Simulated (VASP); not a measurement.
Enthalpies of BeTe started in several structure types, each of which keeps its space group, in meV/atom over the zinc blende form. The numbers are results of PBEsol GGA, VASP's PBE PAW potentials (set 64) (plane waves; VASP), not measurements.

```json
[
 {"P (GPa)": "0", "zinc blende": "0", "CsCl type": "1034", "NiAs type": "424", "rock salt": "443", "wurtzite": "4"},
 {"P (GPa)": "5", "zinc blende": "0", "CsCl type": "924", "NiAs type": "328", "rock salt": "344", "wurtzite": "4"},
 {"P (GPa)": "10", "zinc blende": "0", "CsCl type": "824", "NiAs type": "241", "rock salt": "256", "wurtzite": "4"},
 {"P (GPa)": "20", "zinc blende": "0", "CsCl type": "645", "NiAs type": "89", "rock salt": "100", "wurtzite": "3"},
 {"P (GPa)": "30", "zinc blende": "0", "CsCl type": "486", "NiAs type": "-44", "rock salt": "-36", "wurtzite": "2"},
 {"P (GPa)": "45", "zinc blende": "0", "CsCl type": "274", "NiAs type": "-219", "rock salt": "-217", "wurtzite": "0"}
]
```

**Question.** Which of these forms is stable at each pressure?

**Answer.** The zinc blende form is lowest at zero pressure; NiAs type takes over from zinc blende near 27 GPa (by linear interpolation, static lattice, among these forms alone).

Structures that changed their space group on the way, and pressures that one of them lacks, are left out.
